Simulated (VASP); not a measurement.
# CdS (F-43m) in VASP: single point with LDA

Aim: the single point of CdS with LDA.

Program: VASP 6.6.1. These are calculated values, not measurements. Logs are shortened: lines on timing, memory, paths and dates and some standing lists are left out, and cuts for length are marked.

**1. The cell of the first run**

Symmetry: F-43m, No. 216, cubic system. Conventional cell: a = 5.733 Å, b = 5.733 Å, c = 5.733 Å, α = 90.00°, β = 90.00°, γ = 90.00°. Cd (site symmetry -43m) has 4 S at 2.48 Å within 3.3 Å. S (site symmetry -43m) has 4 Cd at 2.48 Å within 3.3 Å.

**2. Single point, LDA**

Input file INCAR:

```
PREC = Accurate
ENCUT = 520
EDIFF = 1E-6
ISMEAR = -1
SIGMA = 0.02
LREAL = False
LASPH = True
NELM = 100
ALGO = Normal
ISIF = 2
LWAVE = False
LCHARG = False
GGA = CA
NBANDS = 26
```

Input file KPOINTS:

```
Automatic mesh
0
Gamma
  6 8 8
```

Input file POSCAR:

```
CdS
1.0
    5.7330000000      0.0000000000      0.0000000000
    0.0000000000      4.0538431765      0.0000000000
    0.0000000000      0.0000000000      4.0538431765
Cd S
2 2
Direct
    0.0000000000      0.0000000000      0.0000000000
    0.5000000000      0.5000000000      0.5000000000
    0.2500000000      0.5000000000      0.0000000000
    0.7500000000      0.0000000000      0.5000000000
```

Potentials or basis: VASP PAW LDA potentials, release 64 (Cd, S).

On the command line:

```console
$ cat potpaw_LDA.64/Cd/POTCAR potpaw_LDA.64/S/POTCAR > POTCAR
$ mpirun -np 1 vasp_std > vasp.out
```

OUTCAR:

```text
PREC = Accurate
   ENCUT = 520
   EDIFF = 1E-6
   ISMEAR = -1
   LREAL = False
   LASPH = True
   NELM = 100
   ISIF = 2
   GGA = CA

 ion  position               nearest neighbor table
   1  0.000  0.000  0.000-   3 2.48   4 2.48   4 2.48   3 2.48
   2  0.500  0.500  0.500-   3 2.48   4 2.48   3 2.48   4 2.48
   3  0.250  0.500  0.000-   1 2.48   2 2.48   2 2.48   1 2.48
   4  0.750  0.000  0.500-   1 2.48   2 2.48   1 2.48   2 2.48

  LATTYP: Found a simple tetragonal cell.
 ALAT       =     4.0538431765
 C/A-ratio  =     1.4142135624

  Lattice vectors:

 A1 = (   0.0000000000,   4.0538431765,   0.0000000000)
 A2 = (   0.0000000000,   0.0000000000,   4.0538431765)
 A3 = (   5.7330000000,   0.0000000000,   0.0000000000)

Analysis of symmetry for initial positions (statically):
=====================================================================
 Subroutine PRICEL returns following result:

  LATTYP: Found a face centered cubic cell.
 ALAT       =     5.7330000000

  Lattice vectors:

 A1 = (   2.8665000000,   2.0269215883,   2.0269215883)
 A2 = (   0.0000000000,   0.0000000000,   4.0538431765)
 A3 = (   2.8665000000,  -2.0269215883,   2.0269215883)

   2 primitive cells build up your supercell.

 Routine SETGRP: Setting up the symmetry group for a
 simple tetragonal supercell.

 Subroutine GETGRP returns: Found  8 space group operations
 (whereof  8 operations were pure point group operations)
 out of a pool of 16 trial point group operations.

The static configuration has the point symmetry D_2d.

Analysis of symmetry for dynamics (positions and initial velocities):
=====================================================================
 Subroutine PRICEL returns following result:

  LATTYP: Found a face centered cubic cell.
 ALAT       =     5.7330000000

  Lattice vectors:

 A1 = (   2.8665000000,   2.0269215883,   2.0269215883)
 A2 = (   0.0000000000,   0.0000000000,   4.0538431765)
 A3 = (   2.8665000000,  -2.0269215883,   2.0269215883)

   2 primitive cells build up your supercell.

 Routine SETGRP: Setting up the symmetry group for a
 simple tetragonal supercell.

 Subroutine GETGRP returns: Found  8 space group operations
 (whereof  8 operations were pure point group operations)
 out of a pool of 16 trial point group operations.

The dynamic configuration has the point symmetry D_2d.

 Subroutine INISYM returns: Found  8 space group operations
 (whereof  8 operations are pure point group operations),
 and found     2 'primitive' translations

----------------------------------------------------------------------------------------

                                     Primitive cell

  volume of cell :      47.1070

  direct lattice vectors                    reciprocal lattice vectors
     2.866500000  2.026921588  2.026921588     0.174428746  0.246679498  0.000000000
     0.000000000  0.000000000  4.053843177    -0.174428746  0.000000000  0.246679498
     2.866500000 -2.026921588  2.026921588     0.174428746 -0.246679498  0.000000000

  length of vectors
     4.053843177  4.053843177  4.053843177     0.302119450  0.302119450  0.302119450

  position of ions in fractional coordinates (direct lattice)
     0.000000000  0.000000000  0.000000000
     0.750000000  0.750000000  0.750000000

  ion indices of the primitive-cell ions
   primitive index   ion index
                 1           1
                 2           3

----------------------------------------------------------------------------------------

 KPOINTS: Automatic mesh

Automatic generation of k-mesh.
 Grid dimensions read from file:
 generate k-points for:    6    8    8

 Generating k-lattice:

  Cartesian coordinates                     Fractional coordinates (reciprocal lattice)
     0.029071458  0.000000000  0.000000000     0.166666667  0.000000000  0.000000000
     0.000000000  0.030834937  0.000000000     0.000000000  0.125000000  0.000000000
     0.000000000  0.000000000  0.030834937     0.000000000  0.000000000  0.125000000

  Length of vectors
     0.029071458  0.030834937  0.030834937

  Shift w.r.t. Gamma in fractional coordinates (k-lattice)
     0.000000000  0.000000000  0.000000000

 Subroutine IBZKPT returns following result:
 ===========================================

 Found     60 irreducible k-points:

 Following reciprocal coordinates:
            Coordinates               Weight
  0.000000  0.000000  0.000000      1.000000
  0.166667  0.000000  0.000000      2.000000
  0.333333  0.000000  0.000000      2.000000
  0.500000  0.000000  0.000000      1.000000
  0.000000  0.125000  0.000000      4.000000
  0.166667  0.125000  0.000000      8.000000
[... 16 lines left out ...]
  0.333333  0.125000  0.125000      8.000000
  0.500000  0.125000  0.125000      4.000000
 [... further k-points ...]
   k-points           NKPTS =     60   k-points in BZ     NKDIM =     60   number of bands    NBANDS=     26
   number of dos      NEDOS =    301   number of ions     NIONS =      4
   total plane-waves  NPLWV =  43200
   dimension x,y,z NGX =    48 NGY =   30 NGZ =   30
   dimension x,y,z NGXF=    96 NGYF=   60 NGZF=   60
   ions per type =               2   2
   NGX,Y,Z   is equivalent  to a cutoff of  13.92, 12.30, 12.30 a.u.
   NGXF,Y,Z  is equivalent  to a cutoff of  27.84, 24.61, 24.61 a.u.
 SYSTEM =  unknown system
   PREC   = accura    normal or accurate (medium, high low for compatibility)
   ISTART =      0    job   : 0-new  1-cont  2-samecut
   ICHARG =      2    charge: 1-file 2-atom 10-const
   ISPIN  =      1    spin polarized calculation?
   LNONCOLLINEAR =      F non collinear calculations
   LSORBIT =      F    spin-orbit coupling
   LASPH  =      T    aspherical Exc in radial PAW
   ENCUT  =  520.0 eV  38.22 Ry    6.18 a.u.  10.66  7.54  7.54*2*pi/ulx,y,z
   NELM   =    100;   NELMIN=  2; NELMDL= -5     # of ELM steps
   EDIFF  = 0.1E-05   stopping-criterion for ELM
   LREAL  =      F    real-space projection
   EDIFFG = 0.1E-04   stopping-criterion for IOM
   NSW    =      0    number of steps for IOM
   IBRION =     -1    ionic relax: 0-MD 1-quasi-New 2-CG
   NFREE  =      0    steps in history (QN), initial steepest desc. (CG)
   ISIF   =      2    stress and relaxation
   ISYM   =      2    0-nonsym 1-usesym 2-fastsym
   POTIM  = 0.5000    time-step for ionic-motion
   TEBEG  =    0.0;   TEEND  =   0.0 temperature during run
   PSTRESS=    0.0 pullay stress
   NELECT =      36.0000    total number of electrons
   NUPDOWN=      -1.0000    fix difference up-down
   EMIN   =  10.00;   EMAX   =-10.00  energy-range for DOS
   EFERMI =   0.00;   METHOD = LEGACY
   ISMEAR =    -1;   SIGMA  =   0.02  broadening in eV -4-tet -1-fermi 0-gaus
   EFERMI_NEDOS =   21; number of points for ismear=-14 and -15
   IALGO  =     38    algorithm
   IMIX   =      4    mixing-type and parameters
     AMIX     =   0.40;   BMIX     =  1.00
     AMIX_MAG =   1.60;   BMIX_MAG =  1.00
  volume/ion in A,a.u.               =      23.55       158.95
  Fermi-wavevector in a.u.,A,eV,Ry     =   1.187965  2.244929 19.201376  1.411261
  Thomas-Fermi vector in A             =   2.324105
   LORBIT       =      0    0 simple, 1 ext, 2 COOP (PROOUT), +10 PAW based schemes
   GGA     = CA    functional components
   LHFCALC =     F    Hartree Fock is set to
   AEXX    =    0.0000 exact exchange contribution
   IVDW    =     0    specifies the selected vdW correction
   LEPSILON=     F    determine dielectric tensor
   LRPA    =     F    only Hartree local field effects (RPA)
 non-spin polarized calculation
  energy-cutoff  :      520.00
  volume of cell :       94.21
 maximum number of plane-waves:      2569
 NGX is ok and might be reduce to    48
   NGX = 21   NGY = 15   NGZ = 15

 number of electron      35.9999976 magnetization

 Free energy of the ion-electron system (eV)
  ---------------------------------------------------
  ext. energy  EPLUGINS =         0.00000000
  ---------------------------------------------------
  free energy    TOTEN  =       -14.80651971 eV

  energy without entropy =      -14.80651971  energy(sigma->0) =      -14.80651971

 E-fermi :   1.9748     XC(G=0):  -9.8254

 val. band max:        1.5950189551   @ k =   0.0000   0.0000   0.0000
 cond. band min:       2.5991175625   @ k =   0.0000   0.0000   0.0000
 fundamental gap:      1.0040986075
 Fermi energy:         1.9748391652

 k-point     1 :       0.0000    0.0000    0.0000
  band No.  band energies     occupation
      1     -11.0978      2.00000
      2     -10.4512      2.00000
      3      -6.3988      2.00000
      4      -6.3988      2.00000
      5      -6.3988      2.00000
      6      -6.1787      2.00000
[... 18 lines left out ...]
     25      10.7824      0.00000
     26      12.4541      0.00000

 k-point     2 :       0.1667    0.0000    0.0000
  band No.  band energies     occupation
      1     -11.0540      2.00000
      2     -10.4928      2.00000
      3      -6.3820      2.00000
      4      -6.3760      2.00000
      5      -6.3760      2.00000
      6      -6.1716      2.00000
[... 18 lines left out ...]
     25      10.4286      0.00000
     26      11.8093      0.00000

 k-point     3 :       0.3333    0.0000    0.0000
  band No.  band energies     occupation
      1     -10.9340      2.00000
      2     -10.6086      2.00000
      3      -6.3256      2.00000
      4      -6.3112      2.00000
      5      -6.3112      2.00000
      6      -6.1703      2.00000
[... 18 lines left out ...]
     25       9.8461      0.00000
     26      10.6810      0.00000

 k-point     4 :       0.5000    0.0000    0.0000
  band No.  band energies     occupation
      1     -10.7704      2.00000
      2     -10.7704      2.00000
      3      -6.2317      2.00000
      4      -6.2317      2.00000
      5      -6.2155      2.00000
      6      -6.2155      2.00000
[... 18 lines left out ...]
     25       9.6591      0.00000
     26       9.6592      0.00000
[... 496 lines left out ...]
      1     -10.9642      2.00000
      2     -10.4874      2.00000
      3      -6.3563      2.00000
      4      -6.3362      2.00000
      5      -6.3013      2.00000
      6      -6.1587      2.00000
[... 18 lines left out ...]
     25       9.3358      0.00000
     26      11.0797      0.00000

 k-point    23 :       0.3333    0.1250    0.1250
  band No.  band energies     occupation
      1     -10.8613      2.00000
      2     -10.5851      2.00000
      3      -6.3214      2.00000
      4      -6.2954      2.00000
      5      -6.1931      2.00000
      6      -6.1879      2.00000
[... 18 lines left out ...]
     25       8.5946      0.00000
     26      10.5837      0.00000

 k-point    24 :       0.5000    0.1250    0.1250
  band No.  band energies     occupation
      1     -10.7219      2.00000
      2     -10.7219      2.00000
      3      -6.2602      2.00000
      4      -6.2602      2.00000
      5      -6.2282      2.00000
      6      -6.2282      2.00000
[... 18 lines left out ...]
     25       9.4815      0.00000
     26       9.4815      0.00000

 [... further k-points ...]
[... 5 lines left out ...]
  --------------------------------------------------------------------------------------
  -------------------------------------------------------------------------------------
  Total        0.9729121      0.9756549      0.9756549     -0.0000000      0.0000000      0.0000000
  in kB       16.5450611     16.5917044     16.5917044     -0.0000000      0.0000000      0.0000000
  external PRESSURE =      16.5761566 kB  Pullay stress =       0.0000000 kB

 VOLUME and BASIS-vectors are now :
 -----------------------------------------------------------------------------
  energy-cutoff  :      520.00
  volume of cell :       94.21
      direct lattice vectors                 reciprocal lattice vectors
     5.733000000  0.000000000  0.000000000     0.174428746  0.000000000  0.000000000
     0.000000000  4.053843177  0.000000000     0.000000000  0.246679498  0.000000000
     0.000000000  0.000000000  4.053843177     0.000000000  0.000000000  0.246679498

 POSITION                                       TOTAL-FORCE (eV/Angst)
 -----------------------------------------------------------------------------------
      0.00000      0.00000      0.00000         0.000000      0.000000     -0.000000
      2.86650      2.02692      2.02692         0.000000      0.000000     -0.000000
      1.43325      2.02692      0.00000        -0.000000     -0.000000      0.000000
      4.29975      0.00000      2.02692        -0.000000     -0.000000      0.000000
 -----------------------------------------------------------------------------------
    total drift:                               -0.000001     -0.000000     -0.000000

  FREE ENERGIE OF THE ION-ELECTRON SYSTEM (eV)
  ---------------------------------------------------
  free  energy   TOTEN  =       -14.8065197144 eV

  energy  without entropy=      -14.8065197144  energy(sigma->0) =      -14.80651971
```

Wall time 33 s (1 thread of Intel Xeon 6975P-C (Granite Rapids), shared host); peak memory 0.24 GiB.

Results:

```
Free energy            : -14.8065 eV
Pressure               : 1.7 GPa
Band gap on the k mesh : 1.00 eV
```
